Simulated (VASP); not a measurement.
Computed with modified Becke-Johnson potential (mBJ), VASP's PBE PAW potentials (set 64) (plane waves; VASP 6.6.1).

VASP input:

**POSCAR**
```
GeF4
1
   -2.7851784846     2.7851784846     2.7851784846
    2.7851784846    -2.7851784846     2.7851784846
    2.7851784846     2.7851784846    -2.7851784846
Ge F
1 4
Direct
  0.0000000000   0.0000000000   0.0000000000
  0.0000000000   0.6442933346   0.0000000000
  0.3557066654   0.3557066654   0.3557066654
  0.6442933346   0.0000000000   0.0000000000
  0.0000000000   0.0000000000   0.6442933346
```

KPOINTS_OPT:
```
k-points along high-symmetry lines
11
Line-mode
Reciprocal
  0.000000   0.000000   0.000000 ! GAMMA
  0.500000  -0.500000   0.500000 ! H

  0.500000  -0.500000   0.500000 ! H
  0.000000   0.000000   0.500000 ! N

  0.000000   0.000000   0.500000 ! N
  0.000000   0.000000   0.000000 ! GAMMA

  0.000000   0.000000   0.000000 ! GAMMA
  0.250000   0.250000   0.250000 ! P

  0.250000   0.250000   0.250000 ! P
  0.500000  -0.500000   0.500000 ! H

  0.250000   0.250000   0.250000 ! P
  0.000000   0.000000   0.500000 ! N
```

### INCAR
```
LREAL  =  .FALSE.   # projection in real space or not
LMIXTAU  =  .TRUE.
PREC  =  Accurate
LCHARG  =  .FALSE.
SYSTEM  =  GeF4
NELM  =  200
LWAVE  =  .FALSE.
ALGO  =  Normal   # blocked Davidson
METAGGA  =  MBJ
ISMEAR  =  0
SIGMA  =  0.05   # width (eV)
ISIF  =  0
EDIFF  =  1E-6
ENCUT  =  500
LMAXMIX  =  4
LASPH  =  .TRUE.   # aspherical one-centre terms
```

**KPOINTS**
```
Automatic mesh
0
Gamma
4 4 4
0 0 0
```

POTCAR, in this order: Ge_d F (PBE.64 set). Program: vasp_std. Read from the step before: WAVECAR.

OSZICAR:
```
...
DAV: 166     0.171089442610E+03   -0.53507E+00   -0.13165E+01   472   0.398E+01    0.373E+00
DAV: 167     0.172209977455E+03    0.11205E+01   -0.86098E-01   408   0.856E+00    0.464E+00
DAV: 168     0.174491289340E+03    0.22813E+01   -0.14624E+01   536   0.490E+01    0.726E-01
DAV: 169     0.174335442578E+03   -0.15585E+00   -0.10531E+01   472   0.383E+01    0.472E+00
DAV: 170     0.174217776722E+03   -0.11767E+00   -0.39986E-01   464   0.561E+00    0.504E+00
DAV: 171     0.174264077606E+03    0.46301E-01   -0.41307E-02   448   0.230E+00    0.484E+00
DAV: 172     0.174598494045E+03    0.33442E+00   -0.16632E-02   464   0.128E+00    0.485E+00
DAV: 173     0.174345031892E+03   -0.25346E+00   -0.44820E-03   440   0.625E-01    0.473E+00
DAV: 174     0.173571905663E+03   -0.77313E+00   -0.20379E-02   400   0.115E+00    0.451E+00
DAV: 175     0.174000834890E+03    0.42893E+00   -0.10930E+01   544   0.431E+01    0.655E-01
DAV: 176     0.173516580359E+03   -0.48425E+00   -0.10734E+00   408   0.920E+00    0.231E-01
DAV: 177     0.173345031241E+03   -0.17155E+00   -0.12920E+01   471   0.394E+01    0.484E+00
DAV: 178     0.171888428286E+03   -0.14566E+01   -0.11297E+00   400   0.118E+01    0.447E+00
DAV: 179     0.172704462329E+03    0.81603E+00   -0.13839E+01   584   0.482E+01    0.650E-01
DAV: 180     0.174087064239E+03    0.13826E+01   -0.14175E+00   484   0.128E+01    0.442E-01
DAV: 181     0.174102229965E+03    0.15166E-01   -0.33504E-01   400   0.555E+00    0.231E-01
DAV: 182     0.172986925554E+03   -0.11153E+01   -0.51771E-02   440   0.210E+00    0.416E-01
DAV: 183     0.172051485894E+03   -0.93544E+00   -0.12233E+01   472   0.382E+01    0.382E+00
DAV: 184     0.171354260831E+03   -0.69723E+00   -0.77233E-01   448   0.782E+00    0.391E+00
DAV: 185     0.169345282008E+03   -0.20090E+01   -0.14703E-01   400   0.429E+00    0.293E+00
DAV: 186     0.169128381762E+03   -0.21690E+00   -0.15770E-02   413   0.146E+00    0.284E+00
DAV: 187     0.167695196129E+03   -0.14332E+01   -0.34064E+01   464   0.174E+02    0.117E+00
DAV: 188     0.169606292716E+03    0.19111E+01   -0.49006E+00   598   0.225E+01    0.168E+00
DAV: 189     0.167906850080E+03   -0.16994E+01   -0.14408E+00   401   0.254E+01    0.233E+00
DAV: 190     0.166962865763E+03   -0.94398E+00   -0.36980E-01   542   0.112E+01    0.273E+00
DAV: 191     0.167758197559E+03    0.79533E+00   -0.19571E-01   400   0.476E+00    0.246E+00
DAV: 192     0.168057151126E+03    0.29895E+00   -0.14741E-01   406   0.576E+00    0.235E+00
DAV: 193     0.168429459096E+03    0.37231E+00   -0.84045E-02   400   0.355E+00    0.208E+00
DAV: 194     0.168556672231E+03    0.12721E+00   -0.90431E-02   400   0.436E+00    0.189E+00
DAV: 195     0.168875955666E+03    0.31928E+00   -0.64958E-02   400   0.331E+00    0.182E+00
DAV: 196     0.171597635825E+03    0.27217E+01   -0.20185E-01   533   0.564E+00    0.111E+00
DAV: 197     0.173530335152E+03    0.19327E+01   -0.86526E-02   452   0.350E+00    0.509E-01
DAV: 198     0.174209578467E+03    0.67924E+00   -0.13092E+00   400   0.250E+01    0.429E-01
DAV: 199     0.174207257269E+03   -0.23212E-02   -0.15848E-01   446   0.518E+00    0.470E-01
DAV: 200     0.173813499008E+03   -0.39376E+00   -0.26493E-02   400   0.222E+00
   1 F= 0.17381350E+03 E0= 0.17381350E+03  d E =-.689177E-18
       N       E                     dE             ncg
       N       E                     dE             ncg
       N       E                     dE             ncg
       N       E                     dE             ncg
       N       E                     dE             ncg
       N       E                     dE             ncg
       N       E                     dE             ncg
       N       E                     dE             ncg
       N       E                     dE             ncg
```

### Question
The electronic loop did not converge. What happens with NELM = 300, IMIX = 1, AMIX = 0.1?

### Answer
The run did not converge; its last values are not results.
**OSZICAR**
```
...
DAV: 271     0.160245131550E+03    0.20530E-03   -0.83900E-09   200   0.924E-04    0.719E-04
DAV: 272     0.160245332179E+03    0.20063E-03   -0.80803E-09   200   0.888E-04    0.701E-04
DAV: 273     0.160245527925E+03    0.19575E-03   -0.74951E-09   200   0.887E-04    0.685E-04
DAV: 274     0.160245719050E+03    0.19113E-03   -0.72595E-09   200   0.857E-04    0.668E-04
DAV: 275     0.160245905512E+03    0.18646E-03   -0.68393E-09   200   0.845E-04    0.652E-04
DAV: 276     0.160246087650E+03    0.18214E-03   -0.66096E-09   200   0.815E-04    0.636E-04
DAV: 277     0.160246265308E+03    0.17766E-03   -0.62214E-09   200   0.811E-04    0.621E-04
DAV: 278     0.160246438819E+03    0.17351E-03   -0.59991E-09   200   0.781E-04    0.606E-04
DAV: 279     0.160246608130E+03    0.16931E-03   -0.55510E-09   200   0.770E-04    0.592E-04
DAV: 280     0.160246773378E+03    0.16525E-03   -0.55539E-09   200   0.745E-04    0.578E-04
DAV: 281     0.160246934745E+03    0.16137E-03   -0.50035E-09   200   0.728E-04    0.564E-04
DAV: 282     0.160247092175E+03    0.15743E-03   -0.50288E-09   200   0.707E-04    0.550E-04
DAV: 283     0.160247245867E+03    0.15369E-03   -0.46428E-09   200   0.695E-04    0.538E-04
DAV: 284     0.160247395974E+03    0.15011E-03   -0.44392E-09   200   0.671E-04    0.524E-04
DAV: 285     0.160247542346E+03    0.14637E-03   -0.42386E-09   200   0.660E-04    0.512E-04
DAV: 286     0.160247685335E+03    0.14299E-03   -0.41356E-09   200   0.637E-04    0.500E-04
DAV: 287     0.160247824913E+03    0.13958E-03   -0.37589E-09   200   0.631E-04    0.488E-04
DAV: 288     0.160247961128E+03    0.13621E-03   -0.36918E-09   200   0.614E-04    0.476E-04
DAV: 289     0.160248094059E+03    0.13293E-03   -0.34794E-09   200   0.604E-04    0.465E-04
DAV: 290     0.160248223861E+03    0.12980E-03   -0.33764E-09   200   0.583E-04    0.453E-04
DAV: 291     0.160248350484E+03    0.12662E-03   -0.31506E-09   200   0.575E-04    0.443E-04
DAV: 292     0.160248474152E+03    0.12367E-03   -0.30909E-09   200   0.554E-04    0.432E-04
DAV: 293     0.160248594831E+03    0.12068E-03   -0.28587E-09   200   0.548E-04    0.422E-04
DAV: 294     0.160248712660E+03    0.11783E-03   -0.27748E-09   200   0.531E-04    0.412E-04
DAV: 295     0.160248827646E+03    0.11499E-03   -0.26025E-09   200   0.523E-04    0.402E-04
DAV: 296     0.160248939915E+03    0.11227E-03   -0.25373E-09   200   0.505E-04    0.392E-04
DAV: 297     0.160249049433E+03    0.10952E-03   -0.23896E-09   200   0.497E-04    0.383E-04
DAV: 298     0.160249156439E+03    0.10701E-03   -0.22646E-09   200   0.478E-04    0.374E-04
DAV: 299     0.160249260819E+03    0.10438E-03   -0.21298E-09   200   0.473E-04    0.365E-04
DAV: 300     0.160249362742E+03    0.10192E-03   -0.20818E-09   200   0.456E-04
   1 F= 0.16024936E+03 E0= 0.16024936E+03  d E =-.754221E-11
       N       E                     dE             ncg
       N       E                     dE             ncg
       N       E                     dE             ncg
       N       E                     dE             ncg
       N       E                     dE             ncg
       N       E                     dE             ncg
       N       E                     dE             ncg
       N       E                     dE             ncg
       N       E                     dE             ncg
```

The structure comes from a computed database's GeF4 entry (I-43m); how it stands against other phases isn't given here. The cell's shape comes from a PBE relaxation.
